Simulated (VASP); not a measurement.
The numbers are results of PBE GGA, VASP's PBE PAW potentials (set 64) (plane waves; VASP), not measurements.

Input for VASP

### KPOINTS
```
Automatic mesh
0
Gamma
8 8 3
0 0 0
```

INCAR:
```
SYSTEM = Nd
PREC = Accurate
ENCUT = 300
EDIFF = 1E-6
NELM = 100
ALGO = Normal
LREAL = .FALSE.
LASPH = .TRUE.
ISMEAR = -1
SIGMA = 0.03
GGA = PE
LMAXMIX = 6
LWAVE = .FALSE.
LCHARG = .FALSE.
ISIF = 2
ISPIN = 2
LORBIT = 11
```

**POSCAR**
```
Nd
1
    3.7742540000     0.0000000000     0.0000000000
   -1.8871270000     3.2686000000     0.0000000000
    0.0000000000     0.0000000000    12.1050770000
Nd
4
Direct
  0.0000000000   0.0000000000   0.0000000000
  0.0000000000   0.0000000000   0.5000000000
  0.3333330000   0.6666670000   0.2500000000
  0.6666670000   0.3333330000   0.7500000000
```

POTCAR, in this order: Nd (PBE.64 set). Program: vasp_std. The INCAR's line for the spin-polarised start is left out here.

What VASP printed:

OSZICAR:
```
...
DAV:  12    -0.463029896182E+02    0.26264E+01   -0.67263E+00  6240   0.208E+01    0.549E+01
DAV:  13    -0.358316841494E+02    0.10471E+02   -0.38662E+00  5248   0.166E+01    0.489E+01
DAV:  14    -0.233187614299E+02    0.12513E+02   -0.80864E+01  5512   0.297E+01    0.381E+01
DAV:  15    -0.240171539671E+02   -0.69839E+00   -0.27016E+01  5722   0.369E+01    0.356E+01
DAV:  16    -0.245682585881E+02   -0.55110E+00   -0.70976E+00  6224   0.119E+01    0.378E+01
DAV:  17    -0.240891388727E+02    0.47912E+00   -0.24043E+00  5972   0.701E+00    0.296E+01
DAV:  18    -0.241700594800E+02   -0.80921E-01   -0.12405E+00  6208   0.342E+00    0.279E+01
DAV:  19    -0.243541910704E+02   -0.18413E+00   -0.86755E-01  6137   0.265E+00    0.293E+01
DAV:  20    -0.244166391579E+02   -0.62448E-01   -0.61916E-01  6072   0.188E+00    0.294E+01
DAV:  21    -0.244440434682E+02   -0.27404E-01   -0.46428E-01  6032   0.163E+00    0.294E+01
DAV:  22    -0.243115443036E+02    0.13250E+00   -0.11027E+00  5904   0.445E+00    0.166E+01
DAV:  23    -0.249966234194E+02   -0.68508E+00   -0.24894E+00  6201   0.854E+00    0.406E+01
DAV:  24    -0.254842627743E+02   -0.48764E+00   -0.23408E+00  6226   0.666E+00    0.515E+01
DAV:  25    -0.257280307165E+02   -0.24377E+00   -0.21673E+00  5985   0.647E+00    0.531E+01
DAV:  26    -0.249810936586E+02    0.74694E+00   -0.18913E+00  6105   0.545E+00    0.373E+01
DAV:  27    -0.252520015165E+02   -0.27091E+00   -0.79871E-01  6064   0.349E+00    0.331E+01
DAV:  28    -0.258095798291E+02   -0.55758E+00   -0.66123E-01  6162   0.368E+00    0.390E+01
DAV:  29    -0.264808432026E+02   -0.67126E+00   -0.11201E+00  5672   0.537E+00    0.516E+01
DAV:  30    -0.262279088464E+02    0.25293E+00   -0.32684E-01  5597   0.320E+00    0.509E+01
DAV:  31    -0.256022578172E+02    0.62565E+00   -0.80019E-01  5632   0.424E+00    0.349E+01
DAV:  32    -0.261622042112E+02   -0.55995E+00   -0.36092E-01  5890   0.407E+00    0.367E+01
DAV:  33    -0.262057563638E+02   -0.43552E-01   -0.14584E-01  6001   0.177E+00    0.361E+01
DAV:  34    -0.263691056356E+02   -0.16335E+00   -0.11748E-01  6162   0.119E+00    0.399E+01
DAV:  35    -0.263225429581E+02    0.46563E-01   -0.58142E-02  5778   0.727E-01    0.402E+01
DAV:  36    -0.263134580820E+02    0.90849E-02   -0.58661E-02  5480   0.110E+00    0.393E+01
DAV:  37    -0.258538233271E+02    0.45963E+00   -0.98783E-01  5561   0.379E+00    0.250E+01
DAV:  38    -0.261418388679E+02   -0.28802E+00   -0.34409E-01  5505   0.319E+00    0.244E+01
DAV:  39    -0.261240579253E+02    0.17781E-01   -0.21711E-01  6152   0.217E+00    0.230E+01
DAV:  40    -0.256483694785E+02    0.47569E+00   -0.11836E+00  5368   0.809E+00    0.170E+01
DAV:  41    -0.254634893288E+02    0.18488E+00   -0.92029E-01  6218   0.619E+00    0.134E+01
DAV:  42    -0.254906436567E+02   -0.27154E-01   -0.52595E-01  6049   0.286E+00    0.121E+01
DAV:  43    -0.256452529870E+02   -0.15461E+00   -0.31397E-01  5907   0.260E+00    0.120E+01
DAV:  44    -0.256914235421E+02   -0.46171E-01   -0.20798E-01  6193   0.116E+00    0.120E+01
DAV:  45    -0.255809237539E+02    0.11050E+00   -0.41608E-01  5634   0.407E+00    0.106E+01
DAV:  46    -0.254150220950E+02    0.16590E+00   -0.11724E+00  5816   0.635E+00    0.121E+01
DAV:  47    -0.255761614098E+02   -0.16114E+00   -0.67113E-01  6193   0.347E+00    0.156E+01
DAV:  48    -0.256171994866E+02   -0.41038E-01   -0.33768E-01  6010   0.216E+00    0.160E+01
DAV:  49    -0.257515621385E+02   -0.13436E+00   -0.72460E-01  5865   0.318E+00    0.220E+01
DAV:  50    -0.258921198944E+02   -0.14056E+00   -0.12365E+00  6048   0.439E+00    0.293E+01
DAV:  51    -0.253732945164E+02    0.51883E+00   -0.12360E+00  5713   0.691E+00    0.205E+01
DAV:  52    -0.251034561938E+02    0.26984E+00   -0.61034E-01  5920   0.398E+00    0.153E+01
DAV:  53    -0.249195185178E+02    0.18394E+00   -0.68016E-01  5897   0.391E+00    0.180E+01
DAV:  54    -0.248180459881E+02    0.10147E+00   -0.77809E-01  5936   0.271E+00    0.192E+01
DAV:  55    -0.249615144302E+02   -0.14347E+00   -0.49300E-01  5936   0.178E+00    0.188E+01
DAV:  56    -0.250854486935E+02   -0.12393E+00   -0.74409E-01  5744   0.286E+00    0.221E+01
DAV:  57    -0.252117220305E+02   -0.12627E+00   -0.10795E+00  5624   0.371E+00    0.269E+01
DAV:  58    -0.253372222838E+02   -0.12550E+00   -0.85334E-01  6016   0.257E+00    0.292E+01
DAV:  59    -0.253945442843E+02   -0.57322E-01   -0.10008E+00  6120   0.239E+00    0.318E+01
DAV:  60    -0.254715632894E+02   -0.77019E-01   -0.57624E-01  6044   0.176E+00    0.314E+01
DAV:  61    -0.251946255845E+02    0.27694E+00   -0.36759E+00  5392   0.814E+00    0.205E+01
DAV:  62    -0.250686370233E+02    0.12599E+00   -0.10767E+00  6002   0.468E+00    0.140E+01
DAV:  63    -0.251207180101E+02   -0.52081E-01   -0.51446E-01  6113   0.207E+00    0.123E+01
DAV:  64    -0.251785489179E+02   -0.57831E-01   -0.60553E-01  6080   0.201E+00    0.108E+01
DAV:  65    -0.252203078733E+02   -0.41759E-01   -0.43411E-01  5960   0.139E+00    0.105E+01
DAV:  66    -0.254158851619E+02   -0.19558E+00   -0.12266E+00  5616   0.364E+00    0.122E+01
DAV:  67    -0.254822110143E+02   -0.66326E-01   -0.77717E-01  5937   0.265E+00    0.128E+01
DAV:  68    -0.254912348960E+02   -0.90239E-02   -0.49465E-01  5992   0.145E+00    0.138E+01
DAV:  69    -0.256765712120E+02   -0.18534E+00   -0.49167E-01  5939   0.235E+00    0.152E+01
DAV:  70    -0.257639666358E+02   -0.87395E-01   -0.34559E-01  6144   0.152E+00    0.158E+01
DAV:  71    -0.256187905161E+02    0.14518E+00   -0.41913E-01  5457   0.422E+00    0.152E+01
DAV:  72    -0.256888226418E+02   -0.70032E-01   -0.25424E-01  6225   0.216E+00    0.152E+01
DAV:  73    -0.256746633102E+02    0.14159E-01   -0.10129E-01  5890   0.166E+00    0.149E+01
DAV:  74    -0.253988672802E+02    0.27580E+00   -0.23579E-01  5449   0.361E+00    0.133E+01
DAV:  75    -0.252049112635E+02    0.19396E+00   -0.61759E-01  5648   0.522E+00    0.120E+01
DAV:  76    -0.251768763555E+02    0.28035E-01   -0.27516E-01  5868   0.296E+00    0.100E+01
DAV:  77    -0.251113811379E+02    0.65495E-01   -0.73369E-01  5672   0.356E+00    0.716E+00
DAV:  78    -0.252191928921E+02   -0.10781E+00   -0.39043E-01  6165   0.249E+00    0.627E+00
DAV:  79    -0.252697686953E+02   -0.50576E-01   -0.30784E-01  6160   0.157E+00    0.550E+00
DAV:  80    -0.253006817126E+02   -0.30913E-01   -0.24666E-01  5897   0.182E+00    0.525E+00
DAV:  81    -0.255082421445E+02   -0.20756E+00   -0.27293E-01  5576   0.311E+00    0.606E+00
DAV:  82    -0.254349514239E+02    0.73291E-01   -0.18747E-01  5982   0.251E+00    0.512E+00
DAV:  83    -0.254472711555E+02   -0.12320E-01   -0.57726E-02  5845   0.132E+00    0.527E+00
DAV:  84    -0.254302210633E+02    0.17050E-01   -0.31522E-02  6035   0.643E-01    0.490E+00
DAV:  85    -0.254634371203E+02   -0.33216E-01   -0.19440E-01  5672   0.274E+00    0.625E+00
DAV:  86    -0.255204465618E+02   -0.57009E-01   -0.24922E-01  5850   0.403E+00    0.582E+00
DAV:  87    -0.254773878035E+02    0.43059E-01   -0.10876E-01  5748   0.249E+00    0.583E+00
DAV:  88    -0.254718577714E+02    0.55300E-02   -0.59329E-02  6169   0.141E+00    0.594E+00
DAV:  89    -0.254788951224E+02   -0.70374E-02   -0.18243E-02  6073   0.633E-01    0.590E+00
DAV:  90    -0.254863395179E+02   -0.74444E-02   -0.61017E-02  5434   0.146E+00    0.502E+00
DAV:  91    -0.255714177610E+02   -0.85078E-01   -0.50003E-01  5544   0.443E+00    0.691E+00
DAV:  92    -0.255438585628E+02    0.27559E-01   -0.97065E-02  5987   0.253E+00    0.558E+00
DAV:  93    -0.255022925100E+02    0.41566E-01   -0.17523E-01  5800   0.283E+00    0.304E+00
DAV:  94    -0.255171409317E+02   -0.14848E-01   -0.10152E-01  6203   0.204E+00    0.301E+00
DAV:  95    -0.255427013717E+02   -0.25560E-01   -0.53320E-02  6216   0.109E+00    0.346E+00
DAV:  96    -0.255423776217E+02    0.32375E-03   -0.70443E-02  5826   0.132E+00    0.339E+00
DAV:  97    -0.255562119990E+02   -0.13834E-01   -0.30954E-02  5952   0.895E-01    0.368E+00
DAV:  98    -0.255558835969E+02    0.32840E-03   -0.29860E-02  5881   0.117E+00    0.376E+00
DAV:  99    -0.255602383860E+02   -0.43548E-02   -0.53207E-02  5704   0.147E+00    0.345E+00
DAV: 100    -0.255691131254E+02   -0.88747E-02   -0.31159E-02  6153   0.949E-01
   1 F= -.25569113E+02 E0= -.25539469E+02  d E =-.592879E-01  mag=    16.6793
```

**OUTCAR**
```
------------------------ aborting loop EDIFF was not reached (unconverged)  ----------------------------
  FORCE on cell =-STRESS in cart. coord.  units (eV):
  Direction    XX          YY          ZZ          XY          YZ          ZX
  --------------------------------------------------------------------------------------
  Total       -5.4251772     -5.4251777     -6.4872356      0.0000000     -0.0000000      0.0000000
  in kB      -58.2055037    -58.2055092    -69.6000893      0.0000000     -0.0000000      0.0000000
  external PRESSURE =     -62.0037007 kB  Pullay stress =       0.0000000 kB
  volume of cell :      149.33
      direct lattice vectors                 reciprocal lattice vectors
     3.774254000  0.000000000  0.000000000     0.264953021  0.152970691  0.000000000
    -1.887127000  3.268600000  0.000000000     0.000000000  0.305941382  0.000000000
     0.000000000  0.000000000 12.105077000     0.000000000  0.000000000  0.082609966
 POSITION                                       TOTAL-FORCE (eV/Angst)
 -----------------------------------------------------------------------------------
      0.00000      0.00000      0.00000        -0.000000      0.000000      0.000000
      0.00000      0.00000      6.05254        -0.000000      0.000000      0.000000
     -0.00000      2.17907      3.02627         0.000000      0.000000     -0.000000
      1.88713      1.08953      9.07881        -0.000000      0.000000      0.000000
 -----------------------------------------------------------------------------------
    total drift:                                0.000000     -0.000000      0.000000
  FREE ENERGIE OF THE ION-ELECTRON SYSTEM (eV)
  ---------------------------------------------------
  free  energy   TOTEN  =       -25.5691131254 eV

  energy  without entropy=      -25.5098252661  energy(sigma->0) =      -25.53946920

 total charge

# of ion       s       p       d       f       tot
--------------------------------------------------
    1        2.010   5.365   0.499   3.400  11.274
    2        2.010   5.365   0.499   3.400  11.274
    3        2.011   5.372   0.500   3.172  11.055
    4        2.011   5.372   0.500   3.172  11.055
--------------------------------------------------
tot          8.043  21.474   1.998  13.145  44.659

 magnetization (x)

# of ion       s       p       d       f       tot
--------------------------------------------------
    1       -0.008  -0.076   0.218   3.382   3.515
    2       -0.008  -0.076   0.218   3.382   3.515
    3       -0.011  -0.074   0.190   3.154   3.259
    4       -0.011  -0.074   0.190   3.154   3.259
--------------------------------------------------
tot         -0.037  -0.300   0.815  13.071  13.549
```
(Selected blocks of OUTCAR.)

stdout:
```
...
 -----------------------------------------------------------------------------
|                                                                             |
|           W    W    AA    RRRRR   N    N  II  N    N   GGGG   !!!           |
|           W    W   A  A   R    R  NN   N  II  NN   N  G    G  !!!           |
|           W    W  A    A  R    R  N N  N  II  N N  N  G       !!!           |
|           W WW W  AAAAAA  RRRRR   N  N N  II  N  N N  G  GGG   !            |
|           WW  WW  A    A  R   R   N   NN  II  N   NN  G    G                |
|           W    W  A    A  R    R  N    N  II  N    N   GGGG   !!!           |
|                                                                             |
|     The electronic self-consistency was not achieved in the given           |
|     number of steps (NELM). The forces and other quantities evaluated       |
|     might not be reliable so examine the results carefully. If you find     |
|     spurious results, we suggest increasing NELM, if you were close to      |
|     convergence or switching to a different ALGO or adjusting the           |
|     density mixing parameters otherwise.                                    |
|                                                                             |
 -----------------------------------------------------------------------------

 -----------------------------------------------------------------------------
|                                                                             |
|           W    W    AA    RRRRR   N    N  II  N    N   GGGG   !!!           |
|           W    W   A  A   R    R  NN   N  II  NN   N  G    G  !!!           |
|           W    W  A    A  R    R  N N  N  II  N N  N  G       !!!           |
|           W WW W  AAAAAA  RRRRR   N  N N  II  N  N N  G  GGG   !            |
|           WW  WW  A    A  R   R   N   NN  II  N   NN  G    G                |
|           W    W  A    A  R    R  N    N  II  N    N   GGGG   !!!           |
|                                                                             |
|     Your highest band is occupied at some k-points! Unless you are          |
|     performing a calculation for an insulator or semiconductor, without     |
|     unoccupied bands, you have included TOO FEW BANDS!! Please increase     |
|     the parameter NBANDS in file INCAR to ensure that the highest band      |
|     is unoccupied at all k-points. It is always recommended to include      |
|     a few unoccupied bands to accelerate the convergence of                 |
|     molecular-dynamics runs (even for insulators or semiconductors),        |
|     since the presence of unoccupied bands improves wavefunction            |
|     prediction and helps to suppress 'band-crossings'.                      |
|                                                                             |
 -----------------------------------------------------------------------------

   1 F= -.25569113E+02 E0= -.25539469E+02  d E =-.592879E-01  mag=    16.6793
```

Convergence was not reached, so the energy, moments and stress are only those of the last step. The 4f electrons are in the valence, and plain PBE, without a U or spin–orbit coupling, describes such localised shells poorly.

At this cut-off the stress carries a Pulay error, which pulls relaxed volumes low.  The run starts ferromagnetic, with 3 μB on each atom; real neodymium orders antiferromagnetically at low temperature, and no such order was tried in this run.

The structure comes from a computed database's Nd entry, with the cell scaled, so the pressure isn't that of an equilibrium cell; how it stands against other phases isn't given here. The cell was not relaxed at this level. The run is one of a series of settings (SIGMA = 0.03, KPOINTS 8×8×3 Γ-centred mesh against the base run), some of them coarse on purpose. VASP warned that the highest band is occupied, so more bands are needed.
